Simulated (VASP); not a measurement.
Wanted: the native input for a VASP 6.6.1 run.

```yaml
Task: relaxation of cell and atoms
Functional: PBE
Potentials_or_basis: VASP PAW PBE potentials, release 64 (Mg, Ti_sv, O)
Cutoff: 520 eV
k_mesh: 3 × 3 × 3
Occupations: gaussian, width 0.15 eV
Spin: no spin polarisation
Further_INCAR_settings: PREC = Normal; ALGO = Fast; EDIFF = 0.0001; IBRION = 2; EDIFFG = -0.08; NSW = 24; ISIF = 3
```

The structure of MgTi3O4 lies in POSCAR:

```
MgTi3O4
1.0
    4.3738503800      0.0000000000      0.0000000000
    0.0000000000      4.3738503800      0.0000000000
    0.0000000000      0.0000000000      4.3738503800
Mg Ti O
1 3 4
Direct
    0.0000000000      0.0000000000      0.0000000000
    0.0000000000      0.5000000000      0.5000000000
    0.5000000000      0.0000000000      0.5000000000
    0.5000000000      0.5000000000      0.0000000000
    0.5000000000      0.0000000000      0.0000000000
    0.0000000000      0.5000000000      0.0000000000
    0.0000000000      0.0000000000      0.5000000000
    0.5000000000      0.5000000000      0.5000000000
```

The cell was built by a generator and needn't be a form met in nature.

These files were run (other wordings do the same):

INCAR

```
PREC = Normal
ENCUT = 520
EDIFF = 1E-4
ISMEAR = 0
SIGMA = 0.15
LREAL = F
LASPH = T
NELM = 60
ALGO = Fast
ISIF = 3
LWAVE = F
LCHARG = F
GGA = PE
IBRION = 2
NSW = 24
EDIFFG = -0.08
```

KPOINTS

```
regular mesh
0
Gamma
  3 3 3
```

Potentials or basis: VASP PAW PBE potentials, release 64 (Mg, Ti_sv, O).

Launch:

```sh
$ cat potpaw_PBE.64/Mg/POTCAR potpaw_PBE.64/Ti_sv/POTCAR potpaw_PBE.64/O/POTCAR > POTCAR
$ mpirun -np 1 vasp_std > vasp.out
```

Results of the run:

| Property | Result |
| --- | --- |
| Relaxed volume | 9.93 Å³/atom |
| Relaxed cell | a = 4.299 Å, b = 4.299 Å, c = 4.299 Å, α = 90.00°, β = 90.00°, γ = 90.00° |
| Space group after relaxing (to 0.05 Å) | Pm-3m (No. 221) |
| Energy gained by relaxing | 15.0 meV/atom |
| Ionic steps | 3 |
| Pressure after relaxing | 0.0 GPa |
| Band gap on the k mesh | none (metal or under the smearing width) |

Caveat: the k mesh is coarse (spacing up to 0.48 Å⁻¹), so the values aren't converged; semilocal functionals often make such compounds metallic where correlation or magnetic order opens a gap, which also shifts bond lengths.

Wall time 27 s on 1 thread of Intel(R) Xeon(R) Platinum 8488C (Sapphire Rapids), with other jobs on the host, peak memory 0.14 GiB.
